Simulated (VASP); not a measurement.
Level of theory: LDA (Ceperley-Alder, Perdew-Zunger), VASP's LDA PAW potentials (set 64) (plane waves; VASP).

Gaps are without spin-orbit coupling.

Q: Order these relaxed crystals by band gap, smallest first: Zn3CdO4, P3m1 (156); BN, P6_3mc (186); MgBr2, P-3m1 (164); YSF, P4/nmm (129).

A: Zn3CdO4, P3m1 (156) (0.14 eV), YSF, P4/nmm (129) (0.99 eV), MgBr2, P-3m1 (164) (4.17 eV), BN, P6_3mc (186) (4.91 eV)
